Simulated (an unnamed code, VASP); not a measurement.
## SnTe (honeycomb SnTe 4 layers, AB): VASP beside the unnamed code

Aim: how closely do two programs agree when they are given the same cell, functional and k mesh? The structure shown is the start of the unnamed-code relaxation below; VASP solves that cell, so the two are compared at the walk's first step.

Method: plane waves, with VASP 6.6.1 beside it; PBE with D3(BJ), in the unnamed code.

**1. The structure**

The cell holds 8 atoms: 4 Te and 4 Sn. Its edges and angles: a = 4.180 Å, b = 4.180 Å, c = 63.410 Å, α = 90.0°, β = 90.0°, γ = 120.0°. Vacuum lies along c.

**2. The unnamed code: relaxation, PBE with D3(BJ)**

The unnamed code runs on its default PAW (the set named soft_2) files.

The two programs are compared at the cell with which this relaxation starts, whose forces are those of its first step.

input.yaml

```yaml
crystal:
  lattice:
    - [4.18, 0.0, 0.0]
    - [-2.09, 3.6199861878, 0.0]
    - [0.0, 0.0, 63.4099999984]
  atoms:
    - { symbol: Te, position: [0.6666666667, 0.3333333333, 0.372181044] }
    - { symbol: Sn, position: [0.3333333333, 0.6666666667, 0.3988329916] }
    - { symbol: Te, position: [0.0, 0.0, 0.4485096988] }
    - { symbol: Sn, position: [0.6666666667, 0.3333333333, 0.4751616464] }
    - { symbol: Te, position: [0.6666666667, 0.3333333333, 0.5248383536] }
    - { symbol: Sn, position: [0.3333333333, 0.6666666667, 0.5514903012] }
    - { symbol: Te, position: [0.0, 0.0, 0.6011670084] }
    - { symbol: Sn, position: [0.6666666667, 0.3333333333, 0.627818956] }
  periodic: [true, true, false]
kpoints:
  mp_grid: { grid: [12, 12, 1] }
hamiltonian:
  xc: pbe
  dispersion: d3bj
scf:
  occupations: { method: fermi_dirac, width: 0.05 }
  convergence: { dr2_threshold: 1.0e-09 }
relax:
  f_tol: 0.004
  max_steps: 90
  cell: {}
output:
  write_potential: true
  write_density: true
  volumetric_format: npy
```

Launch:

```
dft run input.yaml --threads 4 --pin off --max-ram 6144MiB --backend cpu --events-out ev --progress --plain --runs-dir out
```

Numbers of over 12 decimals in the logs are rounded to 6 here.

The program printed:

```text
Warning: relax.cell: scf.convergence.dr2_threshold = 1e-9 eV is looser than the 1.16454411523e-10 eV advised for a relaxation that steers and ends on the stress (1e-10 eV for each atom of the cell: 8, times the square of relax.cell.stress_2d_tol = 0.05 N/m over 26.2 Å (the atoms' height at the walk's start and 5 Å past either face), 1.908e-2 GPa, over a crystal's default 0.05). What an SCF threshold leaves in a stress goes as its square root, and in the free energy as the threshold itself, and one threshold admits the most on a small cell: [figures from the program's tests cut] Set scf.convergence.dr2_threshold to 1.16454411523e-10 eV or tighter. [rest of the remark cut]
Engine: dft, x86_64-unknown-linux-gnu
Pseudopotentials: kind: paw
Pseudopotential: Te, paw, valence charge 16, recommended cutoff 420 eV (normal), Te.paw
Pseudopotential: Sn, paw, valence charge 14, recommended cutoff 420 eV (normal), Sn.paw
Functional definition: PBE
  parameter kappa = 0.804
  parameter beta = 0.066725
  exchange = pbe_x(kappa = kappa, mu = beta*pi^2/3)
  correlation = pbe_c(beta = beta)
Crystal: 8 atoms, lattice volume = 959.491 Å³
Basis set: ecut = 420 eV, 18529 PW (Γ), exchange–correlation on 60×60×864 points (8 copies of the dense FFT grid, shifted against one another)
Bands: 72, of which v1, the nominal top of the filled ones, is band 60 counted from 1 (59 counted from 0)
Symmetry: 6 space group operations
Space group: P3m1 (ITA 156), of the structure as read, at distance tolerance 9.9e-5 Å
k-points: 19 of 144 (time reversal used)
Non-local potential: Te, projectors of the file, l = 0: 2, l = 1: 2, l = 2: 2, l = 3: 2
Non-local potential: Sn, projectors of the file, l = 0: 2, l = 1: 2, l = 2: 2, l = 3: 2
PAW form: soft (Blöchl's): semilocal exchange-correlation on the pseudo side does not see the compensation charge
PAW one-centre angular grid: Te, 590 points (default); XC on 64 Gauss nodes
PAW one-centre angular grid: Sn, 590 points (default); XC on 64 Gauss nodes
Initial density: superposition of atomic densities (neutral atoms: chi_scale 0, normalization atom), corrected by the library's trained network
Initial wavefunctions: pseudopotential atomic-orbital guess
Functional: x = pbe(κ = 0.804, μ = 0.219515), c = pbe(β = 0.066725)
SCF iter   1: F=—  HF=-52020.399793 eV  |F-HF|=—  |Δ(HF+E_count)|=         —  Δρ=1.01e-3  dr2=4.04e-1  ethr=1.77e-3  ⟨swp⟩=14.4  Hψ=7730  notcnv=0  defer=12
preconditioner: auto → LDOS  [metal: Δε(μ)=0.061 eV  Ē_g=7.476 eV  σ=0.050 eV  W_gap=0.28  n_scr=140 (ndim 8)  ℏωp=7.6 eV  f_vac=0.682  D(μ)=1.86/eV (n_scr^D=10)  β→1.0]
SCF iter   2: F=—  HF=-52020.382280 eV  |F-HF|=—  |Δ(HF+E_count)|=   1.75e-2  Δρ=7.41e-4  dr2=1.99e-2  ethr=3.36e-4  ⟨swp⟩=3.7  Hψ=2064  notcnv=0  defer=37
SCF iter   3: F=—  HF=-52020.381987 eV  |F-HF|=—  |Δ(HF+E_count)|=   2.94e-4  Δρ=6.82e-4  dr2=2.57e-2  ethr=1.66e-5  ⟨swp⟩=3.1  Hψ=3089  notcnv=0  defer=37
SCF iter   4: F=—  HF=-52020.378645 eV  |F-HF|=—  |Δ(HF+E_count)|=   3.34e-3  Δρ=1.86e-4  dr2=3.04e-3  ethr=1.66e-5  ⟨swp⟩=2.3  Hψ=2651  notcnv=0  defer=37
SCF iter   5: F=—  HF=-52020.378275 eV  |F-HF|=—  |Δ(HF+E_count)|=   3.70e-4  Δρ=5.66e-5  dr2=1.20e-4  ethr=2.53e-6  ⟨swp⟩=3.0  Hψ=1851  notcnv=0  defer=37
SCF iter   6: F=—  HF=-52020.378251 eV  |F-HF|=—  |Δ(HF+E_count)|=   2.45e-5  Δρ=1.41e-5  dr2=4.71e-6  ethr=9.99e-8  ⟨swp⟩=3.0  Hψ=2833  notcnv=0  defer=37
SCF iter   7: F=—  HF=-52020.378113 eV  |F-HF|=—  |Δ(HF+E_count)|=   1.38e-4  Δρ=5.34e-6  dr2=4.90e-7  ethr=3.93e-9  ⟨swp⟩=3.0  Hψ=2631  notcnv=0  defer=37
SCF iter   8: F=—  HF=-52020.378113 eV  |F-HF|=—  |Δ(HF+E_count)|=   3.69e-7  Δρ=1.59e-6  dr2=3.10e-8  ethr=4.08e-10  ⟨swp⟩=3.0  Hψ=2720  notcnv=0  defer=37
SCF iter   9: F=—  HF=-52020.378113 eV  |F-HF|=—  |Δ(HF+E_count)|=   6.68e-8  Δρ=5.23e-7  dr2=4.09e-9  ethr=2.59e-11  ⟨swp⟩=3.0  Hψ=2789  notcnv=0  defer=37
SCF iter  10: F=-52020.378113 eV  HF=-52020.378113 eV  |F-HF|=3.37e-9  |Δ(HF+E_count)|=   1.39e-8  Δρ=1.90e-7  dr2=8.83e-10  ethr=1.00e-12  ⟨swp⟩=11.5  Hψ=9386  notcnv=0
SCF 1 converged in 10 iterations: F = -52020.378113 eV  dr2 = 8.83e-10
  greatest PAW one-centre occupation: 0.998 electrons in one spin orbital (limit 2), on the Te atom at site 4 (counted from 0), in its partial waves of l = 2
[...]
relax step  13: F+E_penalty+E_count = -52020.66334690 eV  Δ(F+E_penalty+E_count) = -1.533e-3 eV  max|allowed force component| = 4.382e-4 eV/Å  Δτ_max = 0.0000 Å  P = +0.001 N/m  Ω = 993.178 Å³  fix = [c, alpha, beta]  reactions: c +0.000 N/m  stress off target by 1.08e-3 N/m on what of the cell is left free  SCF on the basis re-selected at this cell (its energy is not comparable with the rows above)  (7 SCF iters)
basis re-selected at this cell: Δ(F+E_penalty+E_count) = -1.533e-3 eV, ΔP = -0.001 N/m vs the last step (what re-selecting the basis moved, of the pressure what is left beyond the Pulay correction that the steps carried, after the strain that the cell walked since its last selection, with what the two solves' SCF thresholds leave and, on support functions, any second-order correction that the steps lacked; it is no m [...]
WARN: The output density's exchange-correlation potential varies sharply where the density is thin. Do not read a vacuum level from v_tot or v_xc, or from such a field of the output density. On a cell that repeats whose density bears no net charge and no dipole along the vacuum's axis use v_es (v_loc + v_h of the components); under efield.dipole_correction with no amplitude use v_es + v_field, which holds any externa [...]
SCF converged after 7 iterations
Free energy (F): -52020.663347 eV
Harris-Foulkes:  -52020.663347 eV  (|F-HF|=1.37e-8)
Internal energy: -52020.649737 eV  (E = F + TS)
E sigma→0 (E₀):  -52020.656542 eV
Entropy (-TS):   -0.013610 eV (-1.701 meV/atom)
Fermi energy:    -3.973079 eV
--- Per-component energies (eV) ---
  E_band       = -3058.351510
  E_kinetic    = 1462.537887
  E_local      = -821480.962689  (includes V_loc(G=0)·N_el)
  E_nonlocal   = -1371.550333
  E_hartree    = 411028.542740
  E_xc         = -2027.120177
  E_vxc        = -798.852118  (∫ρ·V_xc dr)
  E_paw        = -35185.674303  (= ΣΔE_a)
  E_vpaw       = -2926.607991  (= ΣTr[D̂ρ^β])
  E_aug_tail   = -0.000745  (compensation charges beyond the density's cutoff)
  E_ewald      = 395556.144421
  E_disp       = -2.566538  (pairwise vdW)
  E_smearing   = -0.013610  (= −TS)
  E_closure    = 0.000000  (closes the sum)
  Σ components = -52020.663347   (vs F -52020.663347, Δ=0.00e0)
--- Forces (eV/Å), atoms counted from 1 ---
  atom   1  Te    -0.00000000    -0.00000000    -0.00016194
  atom   2  Sn     0.00000000     0.00000000     0.00034362
  atom   3  Te    -0.00000000    -0.00000000     0.00021982
  atom   4  Sn    -0.00000000    -0.00000000     0.00001716
  atom   5  Te    -0.00000000    -0.00000000     0.00025513
  atom   6  Sn     0.00000000     0.00000000    -0.00031123
  atom   7  Te    -0.00000000    -0.00000000     0.00007612
  atom   8  Sn    -0.00000000    -0.00000000    -0.00043816
  max |Σ_I F_I| component: 5.11e-7 eV/Å
--- 2D stress c σ (N/m, compression-positive) ---
        0.001083      -0.000000      -0.000000
       -0.000000       0.001083      -0.000000
       -0.000000      -0.000000       0.000000
  P = ½ c Tr σ = 0.0011 N/m
--- Band table (eV; the first three rows and the last of 19) ---
  k-point 0: bands = [... 56 lower, -5.1090, -5.1090, -4.8488, -3.9938, -3.7851, -3.0519, -2.3388, -2.3295, ... 8 higher]
  k-point 1: bands = [... 56 lower, -5.4787, -5.1925, -4.5753, -3.8380, -3.4948, -2.9449, -2.5758, -2.3702, ... 8 higher]
  k-point 2: bands = [... 56 lower, -5.5427, -5.4079, -4.6531, -4.2671, -3.4101, -2.9208, -2.5458, -2.1453, ... 8 higher]
  k-point 18: bands = [... 56 lower, -6.5545, -6.2845, -5.7960, -5.7835, -3.4780, -3.3160, -2.9247, -2.6468, ... 8 higher]
  the weakly bound empty levels are not read free of the cell's end (no_gap_told)
--- Relaxed structure (12 steps of the walk, 11 accepted, 1 SCFs on fresh bases) ---
  F+E_penalty+E_count = -52020.66334690 eV   max|allowed force component| = 4.382e-4 eV/Å   (the final SCF, on the basis selected at the relaxed cell)
  cell:  # Å, volume = 993.1775 Å³
    - [4.252744, 0, 0]
    - [-2.126372, 3.682984, 0]
    - [0, 0, 63.4099999984]
  atoms:
    - { symbol: Te, position: [0.666667, 0.333333, 0.380413] }
    - { symbol: Sn, position: [0.333333, 0.666667, 0.405919] }
    - { symbol: Te, position: [1.00288302340674e-17, -9.579736582271474e-17, 0.443452] }
    - { symbol: Sn, position: [0.666667, 0.333333, 0.469923] }
    - { symbol: Te, position: [0.666667, 0.333333, 0.527296] }
    - { symbol: Sn, position: [0.333333, 0.666667, 0.553538] }
    - { symbol: Te, position: [1.0774866302951222e-17, -9.54631278804806e-17, 0.596625] }
    - { symbol: Sn, position: [0.666667, 0.333333, 0.622835] }
```

It took 7.1 min on 4 threads of Intel Xeon Platinum 8375C at 2.90GHz (Ice Lake), shared host; peak memory 2.4 GiB.

In the SCF lines HF is the Harris–Foulkes energy and dr2 the Hartree energy of the density residual, in eV; the loop may stop once dr2 is under the threshold and the program's other checks hold. Hψ counts applications of the Hamiltonian.

**3. VASP: single point, PBE with D3(BJ), start cell**

The same cell, functional, mesh and smearing now go to VASP, with its own data sets.

Lines of VASP's logs that name or quote its potential files are left out.

INCAR

```
SYSTEM = SnTe
PREC = Accurate
ENCUT = 400
EDIFF = 1E-06
NELM = 120
ISMEAR = -1
SIGMA = 0.05
LREAL = .FALSE.
ALGO = Normal
GGA = PE
IVDW = 12
NBANDS = 49
LORBIT = 11
LWAVE = .FALSE.
LCHARG = .FALSE.
ISIF = 2
LDIPOL = .TRUE.
IDIPOL = 3
DIPOL = 0.5 0.5 0.5
LVHAR = .TRUE.
LASPH = .TRUE.
GGA_COMPAT = .FALSE.
NELMDL = -8
KPAR = 2
```

POSCAR

```
SnTe
1.0
    4.1800000000      0.0000000000      0.0000000000
   -2.0900000000      3.6199860000      0.0000000000
    0.0000000000      0.0000000000     63.4100000000
Te Sn
4 4
Direct
    0.6666666667      0.3333333333      0.3721810440
    0.0000000000      0.0000000000      0.4485096988
    0.6666666667      0.3333333333      0.5248383536
    0.0000000000      0.0000000000      0.6011670084
    0.3333333333      0.6666666667      0.3988329916
    0.6666666667      0.3333333333      0.4751616464
    0.3333333333      0.6666666667      0.5514903012
    0.6666666667      0.3333333333      0.6278189560
```

KPOINTS

```
Automatic mesh
0
Gamma
12 12 1
0 0 0
```

PAW data sets: Te and Sn_d (PBE family, release 64).

Launch:

```
mpirun -np 2 vasp_std
```

The program printed:

```text
[banner, memory and clock lines left out]
running    2 mpi-ranks, on    1 nodes
 distrk:  each k-point on    1 cores,    2 groups
 distr:  one band on    1 cores,    1 groups

 POSCAR found type information on POSCAR TeSn
 POSCAR found :  2 types and       8 ions
 LDA part: xc-table for (Slater+PW92), standard interpolation
|                                                                             |
|           W    W    AA    RRRRR   N    N  II  N    N   GGGG   !!!           |
|           W    W   A  A   R    R  NN   N  II  NN   N  G    G  !!!           |
|           W    W  A    A  R    R  N N  N  II  N N  N  G       !!!           |
|           W WW W  AAAAAA  RRRRR   N  N N  II  N  N N  G  GGG   !            |
|           WW  WW  A    A  R   R   N   NN  II  N   NN  G    G                |
|           W    W  A    A  R    R  N    N  II  N    N   GGGG   !!!           |
|                                                                             |
|     One of the lattice vectors is very long (>50 A), but AMIN is rather     |
|     large. This can spoil convergence since charge sloshing might occur     |
|     along the long lattice vector. If problems with convergence are         |
|     observed, try to decrease AMIN to a smaller value (e.g. 0.01).          |
|     Note: This warning only applies if the self-consistency cycle is        |
|     used.                                                                   |
|                                                                             |

 POSCAR, INCAR and KPOINTS ok, starting setup
 FFT: planning ... GRIDC
 FFT: planning ... GRID_SOFT
 FFT: planning ... GRID
 WAVECAR not read
 entering main loop
       N       E                     dE             d eps       ncg     rms          rms(c)
DAV:   1     0.546388905573E+03    0.54639E+03   -0.29845E+04  2358   0.107E+03
DAV:   2     0.289940744260E+02   -0.51739E+03   -0.50808E+03  2290   0.271E+02
DAV:   3    -0.265551415271E+02   -0.55549E+02   -0.54608E+02  2243   0.109E+02
DAV:   4    -0.293173020739E+02   -0.27622E+01   -0.27468E+01  2296   0.267E+01
DAV:   5    -0.294262641527E+02   -0.10896E+00   -0.10887E+00  2651   0.494E+00
DAV:   6    -0.294290493766E+02   -0.27852E-02   -0.27848E-02  2764   0.816E-01
DAV:   7    -0.294291287766E+02   -0.79400E-04   -0.79382E-04  2939   0.124E-01
DAV:   8    -0.294291312550E+02   -0.24784E-05   -0.24778E-05  2676   0.214E-02    0.100E+01
DAV:   9    -0.302453051606E+02   -0.81617E+00   -0.11342E+00  2783   0.120E+01    0.909E+00
DAV:  10    -0.440064239195E+02   -0.13761E+02   -0.84867E+01  2471   0.157E+01    0.159E+01
DAV:  11    -0.291197226172E+02    0.14887E+02   -0.25773E+01  2373   0.126E+01    0.343E+00
DAV:  12    -0.292304077614E+02   -0.11069E+00   -0.32357E+00  2146   0.393E+00    0.195E+00
DAV:  13    -0.291148853121E+02    0.11552E+00   -0.25700E-01  2282   0.187E+00    0.156E+00
DAV:  14    -0.290990516137E+02    0.15834E-01   -0.75915E-02  2363   0.959E-01    0.142E+00
[...]
DAV:  41    -0.290784249317E+02    0.27826E-04   -0.18296E-04  1890   0.335E-02    0.106E-01
DAV:  42    -0.290784246508E+02    0.28084E-06   -0.13048E-05  1956   0.111E-02    0.105E-01
DAV:  43    -0.290784204977E+02    0.41531E-05   -0.94656E-07  1490   0.455E-03    0.987E-02
DAV:  44    -0.290783604367E+02    0.60061E-04   -0.34181E-04  1978   0.654E-02    0.494E-02
DAV:  45    -0.290783799381E+02   -0.19501E-04   -0.80020E-05  1872   0.236E-02    0.394E-02
DAV:  46    -0.290783811792E+02   -0.12411E-05   -0.12337E-05  1811   0.995E-03    0.396E-02
DAV:  47    -0.290783909076E+02   -0.97284E-05   -0.33664E-06  1617   0.800E-03    0.429E-02
DAV:  48    -0.290783910779E+02   -0.17033E-06   -0.10619E-06  1375   0.342E-03
   1 F= -.31623055E+02 E0= -.31615435E+02  d E =-.152410E-01
```

(Continued in part 2 of 2.)

[Lines on the potential files, build, host, timing and source positions are cut from VASP's logs without a mark.]

[Logs are printed without paths, hosts, clocks, repeated set-up lines and the standing remarks that a program may print on its own settings, such as how far it seeks lower states.]

[Hosts, paths, dates, database ids (printed as entryN), source tags and the programs' standing remarks are cut or masked in the printed files.]

[VASP runs that did not converge can be left out without a line of their own.]
